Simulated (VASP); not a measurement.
Output of a VASP run:

**OSZICAR**
```
       N       E                     dE             d eps       ncg     rms          rms(c)
DAV:   1     0.297824402621E+03    0.29782E+03   -0.20106E+04  7788   0.330E+03
DAV:   2     0.123516695256E+02   -0.28547E+03   -0.27675E+03  8250   0.572E+02
DAV:   3    -0.265008151333E+02   -0.38852E+02   -0.38367E+02  8728   0.166E+02
DAV:   4    -0.282189605845E+02   -0.17181E+01   -0.17130E+01 10524   0.370E+01
DAV:   5    -0.282467007278E+02   -0.27740E-01   -0.27726E-01  8530   0.433E+00    0.108E+01
DAV:   6    -0.242096460865E+02    0.40371E+01   -0.15374E+01 13614   0.573E+01    0.307E+00
DAV:   7    -0.243369260141E+02   -0.12728E+00   -0.17459E+00  8246   0.119E+01    0.267E+00
DAV:   8    -0.243382044052E+02   -0.12784E-02   -0.30459E-01 12290   0.855E+00    0.912E-01
DAV:   9    -0.243136109094E+02    0.24593E-01   -0.12473E-01 13724   0.595E+00    0.348E-01
DAV:  10    -0.243146519161E+02   -0.10410E-02   -0.64533E-03  8712   0.907E-01    0.162E-01
DAV:  11    -0.243145903439E+02    0.61572E-04   -0.15370E-03 11486   0.725E-01    0.304E-02
DAV:  12    -0.243146039309E+02   -0.13587E-04   -0.19264E-04  8332   0.108E-01    0.150E-02
DAV:  13    -0.243146041562E+02   -0.22530E-06   -0.29544E-05 10646   0.130E-01    0.695E-03
DAV:  14    -0.243146046032E+02   -0.44697E-06   -0.40428E-06 11970   0.337E-02    0.798E-04
DAV:  15    -0.243146045358E+02    0.67343E-07   -0.35704E-07  9788   0.847E-03
   1 F= -.24314605E+02 E0= -.24314605E+02  d E =-.325769E-15
```

File OUTCAR:
```
------------------------ aborting loop because EDIFF is reached ----------------------------------------
  FORCE on cell =-STRESS in cart. coord.  units (eV):
  Direction    XX          YY          ZZ          XY          YZ          ZX
  --------------------------------------------------------------------------------------
  Total       -0.4177212      0.4510196      0.0219398      0.0000000     -0.2617926      0.0000000
  in kB      -14.2272406     15.3613552      0.7472510      0.0000000     -8.9164411      0.0000000
  external PRESSURE =       0.6271219 kB  Pullay stress =       0.0000000 kB
  volume of cell :       47.04
      direct lattice vectors                 reciprocal lattice vectors
     1.609589253 -2.787890327  0.000000000     0.310638257 -0.179347084  0.000000000
     1.609589253  2.787890327  0.000000000     0.310638257  0.179347084  0.000000000
     0.000000000  0.000000000  5.241501539     0.000000000  0.000000000  0.190785025
 POSITION                                       TOTAL-FORCE (eV/Angst)
 -----------------------------------------------------------------------------------
      1.60959     -0.92930      2.62100         0.000000     -0.582204      0.035772
      1.60959      0.92930      0.00025         0.000000     -0.053613      0.010251
      1.60959     -0.92930      4.59655         0.000000     -0.032109     -0.004434
      1.60959      0.87930      1.97579         0.000000      0.667926     -0.041589
 -----------------------------------------------------------------------------------
    total drift:                                0.000000      0.000067      0.000012
  FREE ENERGIE OF THE ION-ELECTRON SYSTEM (eV)
  ---------------------------------------------------
  free  energy   TOTEN  =       -24.3146045358 eV

  energy  without entropy=      -24.3146045358  energy(sigma->0) =      -24.31460454
```
(Selected blocks of OUTCAR.)

File POSCAR:
```
GaN
1
    1.6095892532    -2.7878903268     0.0000000000
    1.6095892532     2.7878903268     0.0000000000
    0.0000000000     0.0000000000     5.2415015388
Ga N
2 2
Direct
  0.6666670000   0.3333330000   0.5000480094
  0.3333330000   0.6666670000   0.0000480094
  0.6666670000   0.3333330000   0.8769519906
  0.3423003542   0.6576996458   0.3769519906
```

Q: Reconstruct the remaining input files.

A: Several could match; the one computed here: the input of the run itself, PBE GGA, plane waves, VASP's PBE PAW potentials (set 64).

INCAR:
```
ALGO = Normal
EDIFF = 1E-7
ENCUT = 600
GGA = PE
ISIF = 2
ISMEAR = 0
LASPH = .True.
LCHARG = .False.
LMAXMIX = 4
LREAL = .False.
LWAVE = .False.
NELM = 100
PREC = Accurate
SIGMA = 0.05
SYSTEM = GaN
```

File KPOINTS:
```
Regular mesh
0
Gamma
 10 10 6
0 0 0
```

POTCAR, in this order: Ga_d N (PBE.64 set). Program: vasp_std.

The compound is GaN in the wurtzite structure. This cell was strained or had an atom moved on purpose.
